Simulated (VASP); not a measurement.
Level of theory: revPBE GGA, VASP's PBE PAW potentials (set 64) (plane waves; VASP).

VASP ran on this input.

### INCAR
```
SYSTEM = NbN
PREC = Accurate
ENCUT = 520
EDIFF = 1E-7
NELM = 100
ALGO = Normal
LREAL = .FALSE.
LASPH = .TRUE.
ISMEAR = 1
SIGMA = 0.1
GGA = RE
LMAXMIX = 4
LWAVE = .FALSE.
LCHARG = .FALSE.
ISIF = 2
```

**KPOINTS**
```
Automatic mesh
0
Gamma
14 14 14
0 0 0
```

File POSCAR:
```
NbN
1.0
  0.0000000000   2.1940601521   2.1940601521
  2.1940601521   0.0000000000   2.1940601521
  2.1940601521   2.1940601521   0.0000000000
Nb N
1 1
Direct
  0.0000000000   0.0000000000   0.0000000000
  0.5000000000   0.5000000000   0.5000000000
```

POTCAR, in this order: Nb_sv N (PBE.64 set). Program: vasp_std.

The run wrote:

File OUTCAR:
```
 ion  position               nearest neighbor table
   1  0.000  0.000  0.000-   2 2.19   2 2.19   2 2.19   2 2.19   2 2.19   2 2.19
   2  0.500  0.500  0.500-   1 2.19   1 2.19   1 2.19   1 2.19   1 2.19   1 2.19
  LATTYP: Found a face centered cubic cell.
 ALAT       =     4.3881203042
 Subroutine PRICEL returns:
 Original cell was already a primitive cell.
 Subroutine GETGRP returns: Found 48 space group operations
The static configuration has the point symmetry O_h .
The dynamic configuration has the point symmetry O_h .
 Subroutine INISYM returns: Found 48 space group operations
 Subroutine IBZKPT returns following result:
 Found    104 irreducible k-points:

 Following reciprocal coordinates:
            Coordinates               Weight
  0.000000  0.000000  0.000000      1.000000
  0.071429  0.000000  0.000000      8.000000
  0.142857  0.000000  0.000000      8.000000
  0.214286  0.000000  0.000000      8.000000
  0.285714  0.000000  0.000000      8.000000
  0.357143  0.000000  0.000000      8.000000
  0.428571  0.000000  0.000000      8.000000
  0.500000  0.000000  0.000000      4.000000
  0.071429  0.071429  0.000000      6.000000
  0.142857  0.071429  0.000000     24.000000
  0.214286  0.071429  0.000000     24.000000
  0.285714  0.071429  0.000000     24.000000
  0.357143  0.071429  0.000000     24.000000
  0.428571  0.071429  0.000000     24.000000
  0.500000  0.071429  0.000000     24.000000
 -0.428571  0.071429  0.000000     24.000000
 -0.357143  0.071429  0.000000     24.000000
 -0.285714  0.071429  0.000000     24.000000
 -0.214286  0.071429  0.000000     24.000000
 -0.142857  0.071429  0.000000     24.000000
 -0.071429  0.071429  0.000000     12.000000
  0.142857  0.142857  0.000000      6.000000
  0.214286  0.142857  0.000000     24.000000
  0.285714  0.142857  0.000000     24.000000
...
```

OSZICAR:
```
       N       E                     dE             d eps       ncg     rms          rms(c)
DAV:   1     0.168470178586E+03    0.16847E+03   -0.10523E+04  2712   0.146E+03
DAV:   2    -0.132766629948E+02   -0.18175E+03   -0.17553E+03  3159   0.503E+02
DAV:   3    -0.225290782879E+02   -0.92524E+01   -0.88879E+01  3846   0.973E+01
DAV:   4    -0.230303578709E+02   -0.50128E+00   -0.49893E+00  4007   0.224E+01
DAV:   5    -0.230479532274E+02   -0.17595E-01   -0.17580E-01  4034   0.326E+00    0.128E+01
DAV:   6    -0.197856194791E+02    0.32623E+01   -0.15308E+01  4322   0.382E+01    0.453E+00
DAV:   7    -0.196611852650E+02    0.12443E+00   -0.76378E-01  3838   0.991E+00    0.275E+00
DAV:   8    -0.196528602728E+02    0.83250E-02   -0.16693E-01  3771   0.453E+00    0.843E-01
DAV:   9    -0.196492768660E+02    0.35834E-02   -0.34350E-02  3751   0.187E+00    0.460E-01
DAV:  10    -0.196494983998E+02   -0.22153E-03   -0.21790E-03  3930   0.608E-01    0.167E-01
DAV:  11    -0.196494026703E+02    0.95730E-04   -0.68587E-04  3573   0.273E-01    0.376E-02
DAV:  12    -0.196494020540E+02    0.61624E-06   -0.33425E-05  3578   0.711E-02    0.968E-03
DAV:  13    -0.196494028387E+02   -0.78467E-06   -0.28826E-06  4359   0.244E-02    0.875E-03
DAV:  14    -0.196494032457E+02   -0.40697E-06   -0.30573E-07  2752   0.710E-03    0.103E-03
DAV:  15    -0.196494032480E+02   -0.23065E-08   -0.41091E-08  1712   0.342E-03
   1 F= -.19649403E+02 E0= -.19649171E+02  d E =-.696942E-03
```

**OUTCAR**
```
------------------------ aborting loop because EDIFF is reached ----------------------------------------
  FORCE on cell =-STRESS in cart. coord.  units (eV):
  Direction    XX          YY          ZZ          XY          YZ          ZX
  --------------------------------------------------------------------------------------
  Total        1.3011139      1.3011139      1.3011139      0.0000000     -0.0000000     -0.0000000
  in kB       98.6848114     98.6848114     98.6848114      0.0000000     -0.0000000     -0.0000000
  external PRESSURE =      98.6848114 kB  Pullay stress =       0.0000000 kB
  volume of cell :       21.12
      direct lattice vectors                 reciprocal lattice vectors
     0.000000000  2.194060152  2.194060152    -0.227888009  0.227888009  0.227888009
     2.194060152  0.000000000  2.194060152     0.227888009 -0.227888009  0.227888009
     2.194060152  2.194060152  0.000000000     0.227888009  0.227888009 -0.227888009
  FREE ENERGIE OF THE ION-ELECTRON SYSTEM (eV)
  ---------------------------------------------------
  free  energy   TOTEN  =       -19.6494032480 eV

  energy  without entropy=      -19.6487063055  energy(sigma->0) =      -19.64917093
```
(Selected blocks of OUTCAR.)

The compound is NbN in the rock salt structure, the cubic δ form, which competes with hexagonal ones. This cell is one point of a volume scan, at 0.97 of the reference volume. VASP warned that the highest band is occupied, so more bands are needed.
